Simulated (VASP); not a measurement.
All values below come from HSE06 screened hybrid, VASP's PBE PAW potentials (set 64) (plane waves; VASP).

VASP input:

KPOINTS:
```
Automatic mesh
0
Gamma
1 1 1
0 0 0
```

INCAR:
```
# general
SYSTEM   = Sr atom
PREC     = Normal
ENCUT    = 520   # plane-wave cut-off (eV)
LREAL    = .FALSE.
LASPH    = .TRUE.   # aspherical one-centre terms
ISYM     = 0

# electronic loop
EDIFF    = 1E-6
NELM     = 200   # most electronic steps
ALGO     = All   # all-band CG
LMAXMIX  = 4

# smearing
ISMEAR   = 0
SIGMA    = 0.01

# functional
GGA      = PE
LHFCALC  = .TRUE.
AEXX     = 0.25
HFSCREEN = 0.2   # 1/Angstrom
PRECFOCK = Fast

# spin
ISPIN    = 2
MAGMOM   = 0
NUPDOWN  = 0

# output
LWAVE    = .FALSE.
LCHARG   = .FALSE.
LORBIT   = 10
```

### POSCAR
```
Sr atom
13.0
  0.9230769231   0.0000000000   0.0000000000
  0.0000000000   0.9615384615   0.0000000000
  0.0000000000   0.0000000000   1.0000000000
Sr
1
Cart
  0.0000000000   0.0000000000   0.0000000000
```

POTCAR, in this order: Sr_sv (PBE.64 set). Program: vasp_gam. Read from the step before: WAVECAR.

The run wrote:

**OUTCAR**
```
 ion  position               nearest neighbor table
   1  0.000  0.000  0.000-
 Subroutine IBZKPT returns following result:
 Found      1 irreducible k-points:

 Following reciprocal coordinates:
            Coordinates               Weight
  0.000000  0.000000  0.000000      1.000000
 Subroutine IBZKPT_HF returns following result:
   k-points           NKPTS =      1   k-points in BZ     NKDIM =      1   number of bands    NBANDS=      9
   number of dos      NEDOS =    301   number of ions     NIONS =      1
   total plane-waves  NPLWV = 392000
   dimension x,y,z NGX =    70 NGY =   70 NGZ =   80
   dimension x,y,z NGXF=   140 NGYF=  140 NGZF=  160
   ions per type =               1
   PREC   = normal    normal or accurate (medium, high low for compatibility)
   ISTART =      1    job   : 0-new  1-cont  2-samecut
   ICHARG =      0    charge: 1-file 2-atom 10-const
   ISPIN  =      2    spin polarized calculation?
   LNONCOLLINEAR =      F non collinear calculations
   LSORBIT =      F    spin-orbit coupling
   INIWAV =      1    electr: 0-lowe 1-rand  2-diag
   ENCUT  =  520.0 eV  38.22 Ry    6.18 a.u.  22.31 23.24 24.17*2*pi/ulx,y,z
   NELM   =    200;   NELMIN=  2; NELMDL=  0     # of ELM steps
   EDIFF  = 0.1E-05   stopping-criterion for ELM
   LREAL  =      F    real-space projection
   NLSPLINE    = F    spline interpolate recip. space projectors
   LMAXMIX     =    4 max onsite mixed and CHGCAR
   VOSKOWN=      0    Vosko Wilk Nusair interpolation
   EDIFFG = 0.1E-04   stopping-criterion for IOM
   NSW    =      0    number of steps for IOM
   NBLOCK =      1;   KBLOCK =      1    inner block; outer block
   IBRION =     -1    ionic relax: 0-MD 1-quasi-New 2-CG
   NFREE  =      0    steps in history (QN), initial steepest desc. (CG)
   ISIF   =      0    stress and relaxation
   ISYM   =      0    0-nonsym 1-usesym 2-fastsym
   TEIN   =    0.0    initial temperature
   TEBEG  =    0.0;   TEEND  =   0.0 temperature during run
   SMASS  =  -3.00    Nose mass-parameter (am)
   PSTRESS=    0.0 pullay stress
   NELECT =      10.0000    total number of electrons
   EFERMI =   0.00;   METHOD = LEGACY
   ISMEAR =     0;   SIGMA  =   0.01  broadening in eV -4-tet -1-fermi 0-gaus
   IALGO  =     58    algorithm
   LDIAG  =      T    sub-space diagonalisation (order eigenvalues)
   IMIX   =      4    mixing-type and parameters
     AMIX     =   0.40;   BMIX     =  1.00
     AMIX_MAG =   1.60;   BMIX_MAG =  1.00
     AMIN     =   0.10
   GGA     = PE    functional components
   VOSKOWN =     0    Vosko Wilk Nusair interpolation
   LHFCALC =     T    Hartree Fock is set to
   NKREDX  =     1    reduce k-point grid by
   AEXX    =    0.2500 exact exchange contribution
   HFSCREEN=    0.2000 screening length (either q_TF or 0.3 A-1)
   HFRCUT  =    0.0000 spherical cutoff for potential kernel
   AGGAX   =    0.7500 GGA exchange part
   ALDAC   =    1.0000 LDA correlation
   AGGAC   =    1.0000 GGA correlation
  energy-cutoff  :      520.00
  volume of cell :     1950.00
      direct lattice vectors                 reciprocal lattice vectors
    12.000000000  0.000000000  0.000000000     0.083333333  0.000000000  0.000000000
     0.000000000 12.500000000  0.000000000     0.000000000  0.080000000  0.000000000
     0.000000000  0.000000000 13.000000000     0.000000000  0.000000000  0.076923077
 k-point     1 :   0.0000 0.0000 0.0000  plane waves:   26244
 maximum number of plane-waves:     26244
```

OSZICAR:
```
       N       E                     dE             d eps       ncg     rms           ort
SDA:   1    -0.400285454118E-01   -0.40029E-01    0.00000E+00     9   0.158E-01   0.000E+00
CGA:   2    -0.445062604979E-01   -0.44777E-02   -0.44706E-02     9   0.125E-01   0.102E-03
CGA:   3    -0.468934815893E-01   -0.23872E-02   -0.23895E-02     9   0.392E-02   0.126E-03
CGA:   4    -0.474351289078E-01   -0.54165E-03   -0.54385E-03     9   0.168E-02   0.317E-04
CGA:   5    -0.480734224656E-01   -0.63829E-03   -0.63283E-03     9   0.225E-02   0.317E-04
CGA:   6    -0.485662489866E-01   -0.49283E-03   -0.49288E-03     9   0.109E-02   0.240E-04
CGA:   7    -0.487512712538E-01   -0.18502E-03   -0.18546E-03     9   0.398E-03   0.882E-05
CGA:   8    -0.488346447992E-01   -0.83374E-04   -0.83405E-04     9   0.223E-03   0.777E-05
CGA:   9    -0.488718745258E-01   -0.37230E-04   -0.37592E-04     9   0.859E-04   0.787E-05
CGA:  10    -0.488880957914E-01   -0.16221E-04   -0.16305E-04     9   0.522E-04   0.356E-05
CGA:  11    -0.489011600232E-01   -0.13064E-04   -0.13068E-04     9   0.383E-04  -0.779E-07
CGA:  12    -0.489085572008E-01   -0.73972E-05   -0.73920E-05     9   0.188E-04  -0.322E-06
CGA:  13    -0.489115290862E-01   -0.29719E-05   -0.29640E-05     9   0.727E-05  -0.163E-06
CGA:  14    -0.489129591316E-01   -0.14300E-05   -0.14270E-05     9   0.409E-05  -0.730E-06
CGA:  15    -0.489137091918E-01   -0.75006E-06   -0.75267E-06     9   0.284E-05  -0.840E-06
   1 F= -.48913709E-01 E0= -.48913709E-01  d E =-.134489E-25  mag=     0.0000
```

OUTCAR:
```
------------------------ aborting loop because EDIFF is reached ----------------------------------------
  volume of cell :     1950.00
      direct lattice vectors                 reciprocal lattice vectors
    12.000000000  0.000000000  0.000000000     0.083333333  0.000000000  0.000000000
     0.000000000 12.500000000  0.000000000     0.000000000  0.080000000  0.000000000
     0.000000000  0.000000000 13.000000000     0.000000000  0.000000000  0.076923077
 POSITION                                       TOTAL-FORCE (eV/Angst)
 -----------------------------------------------------------------------------------
      0.00000      0.00000      0.00000         0.000036      0.000042      0.000006
 -----------------------------------------------------------------------------------
    total drift:                                0.000036      0.000042      0.000006
  FREE ENERGIE OF THE ION-ELECTRON SYSTEM (eV)
  ---------------------------------------------------
  free  energy   TOTEN  =        -0.0489137092 eV

  energy  without entropy=       -0.0489137092  energy(sigma->0) =       -0.04891371

  exchange ACFDT corr.  =         0.00000000  see jH, gK, PRB 81, 115126

 total charge

# of ion       s       p       d       tot
------------------------------------------
    1        2.139   5.678   0.000   7.818

 magnetization (x)

# of ion       s       p       d       tot
------------------------------------------
    1       -0.000  -0.000  -0.000  -0.000
```
(Selected blocks of OUTCAR.)

The atom was run as a closed-shell singlet (5s²), which is strontium's ground state.

The cell is a free atom in a box.
